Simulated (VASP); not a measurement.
Computed with PBE GGA, VASP's PBE PAW potentials (set 64) (plane waves; VASP).

The input files of a VASP run:

INCAR:
```
ALGO  =  Normal
EDIFF  =  1E-6
ENCUT  =  300
GGA  =  PE
ISIF  =  2
ISMEAR  =  0
LASPH  =  .TRUE.
LCHARG  =  .FALSE.
LMAXMIX  =  4
LREAL  =  .FALSE.
LWAVE  =  .FALSE.
NELM  =  100
PREC  =  Accurate
SIGMA  =  0.136
SYSTEM  =  Sr
```

### KPOINTS
```
Regular mesh
0
Gamma
8 8 8
0 0 0
```

### POSCAR
```
Sr
1
    0.0000000000     2.9691680000     2.9691680000
    2.9691680000     0.0000000000     2.9691680000
    2.9691680000     2.9691680000     0.0000000000
Sr
1
Direct
  0.0000000000   0.0000000000   0.0000000000
```

POTCAR, in this order: Sr_sv (PBE.64 set). Program: vasp_std.

The resulting files:

**OSZICAR**
```
       N       E                     dE             d eps       ncg     rms          rms(c)
DAV:   1     0.206062349700E+02    0.20606E+02   -0.38646E+03   538   0.644E+02
DAV:   2    -0.862351679182E+00   -0.21469E+02   -0.21183E+02   635   0.125E+02
DAV:   3    -0.162579428337E+01   -0.76344E+00   -0.76071E+00   724   0.179E+01
DAV:   4    -0.164427115542E+01   -0.18477E-01   -0.18472E-01   784   0.262E+00
DAV:   5    -0.164445821921E+01   -0.18706E-03   -0.18705E-03   780   0.178E-01    0.116E+01
DAV:   6    -0.164359519262E+01    0.86303E-03   -0.59827E-03   624   0.995E-01    0.659E+00
DAV:   7    -0.164344554238E+01    0.14965E-03   -0.10110E-02   591   0.127E+00    0.269E-01
DAV:   8    -0.164343237101E+01    0.13171E-04   -0.18508E-03   825   0.239E-01    0.107E-01
DAV:   9    -0.164344309150E+01   -0.10720E-04   -0.19956E-05   650   0.425E-02    0.372E-02
DAV:  10    -0.164346963385E+01   -0.26542E-04   -0.12142E-05   653   0.379E-02    0.174E-02
DAV:  11    -0.164346892407E+01    0.70978E-06   -0.44009E-07   376   0.645E-03
   1 F= -.16434689E+01 E0= -.16398763E+01  d E =-.718522E-02
```

**OUTCAR**
```
------------------------ aborting loop because EDIFF is reached ----------------------------------------
  FORCE on cell =-STRESS in cart. coord.  units (eV):
  Direction    XX          YY          ZZ          XY          YZ          ZX
  --------------------------------------------------------------------------------------
  Total        0.1552523      0.1552523      0.1552523     -0.0000000     -0.0000000     -0.0000000
  in kB        4.7513205      4.7513205      4.7513205     -0.0000000     -0.0000000     -0.0000000
  external PRESSURE =       4.7513205 kB  Pullay stress =       0.0000000 kB
  volume of cell :       52.35
      direct lattice vectors                 reciprocal lattice vectors
     0.000000000  2.969168000  2.969168000    -0.168397342  0.168397342  0.168397342
     2.969168000  0.000000000  2.969168000     0.168397342 -0.168397342  0.168397342
     2.969168000  2.969168000  0.000000000     0.168397342  0.168397342 -0.168397342
 POSITION                                       TOTAL-FORCE (eV/Angst)
 -----------------------------------------------------------------------------------
      0.00000      0.00000      0.00000         0.000000      0.000000      0.000000
 -----------------------------------------------------------------------------------
    total drift:                               -0.000000      0.000000      0.000000
  FREE ENERGIE OF THE ION-ELECTRON SYSTEM (eV)
  ---------------------------------------------------
  free  energy   TOTEN  =        -1.6434689241 eV

  energy  without entropy=       -1.6362837051  energy(sigma->0) =       -1.63987631
```
(Selected blocks of OUTCAR.)

OUTCAR:
```
 val. band max:        1.6272972860   @ k =  -0.3750   0.3750   0.0000

 cond. band min:       1.7885434267   @ k =  -0.2500   0.5000   0.2500


 Fermi energy:         1.7379402215

 k-point     1 :       0.0000    0.0000    0.0000
  band No.  band energies     occupation
      1     -34.7688      2.00000
      2     -16.6458      2.00000
      3     -16.6458      2.00000
      4     -16.6458      2.00000
      5      -1.9658      2.00000
      6       4.1525      0.00000
      7       4.1525      0.00000
      8       4.1525      0.00000
      9       5.6986      0.00000

 k-point     2 :       0.1250    0.0000    0.0000
  band No.  band energies     occupation
      1     -34.7662      2.00000
      2     -16.6809      2.00000
      3     -16.6505      2.00000
      4     -16.6505      2.00000
      5      -1.7045      2.00000
      6       3.7723      0.00000
      7       4.2650      0.00000
      8       4.2650      0.00000
      9       5.5560      0.00000

 k-point     3 :       0.2500    0.0000    0.0000
  band No.  band energies     occupation
      1     -34.7600      2.00000
      2     -16.7644      2.00000
      3     -16.6616      2.00000
      4     -16.6616      2.00000
      5      -0.9834      2.00000
      6       3.0370      0.00000
      7       4.3105      0.00000
      8       4.3105      0.00000
      9       5.6412      0.00000

 k-point     4 :       0.3750    0.0000    0.0000
  band No.  band energies     occupation
      1     -34.7538      2.00000
      2     -16.8457      2.00000
      3     -16.6728      2.00000
      4     -16.6728      2.00000
      5      -0.0146      2.00000
      6       2.3254      0.00000
      7       4.0944      0.00000
      8       4.0944      0.00000
      9       6.3205      0.00000

 k-point     5 :       0.5000    0.0000    0.0000
  band No.  band energies     occupation
      1     -34.7512      2.00000
      2     -16.8789      2.00000
      3     -16.6774      2.00000
...
```

Fcc Sr is a metal: the apparent gap between the printed band edges comes from the coarse k-mesh, which misses the points where the bands meet. At a finite cut-off the stress can carry a Pulay error, whose size this single run doesn't show.

The structure is a typed Sr crystal. The cell was not relaxed at this level.
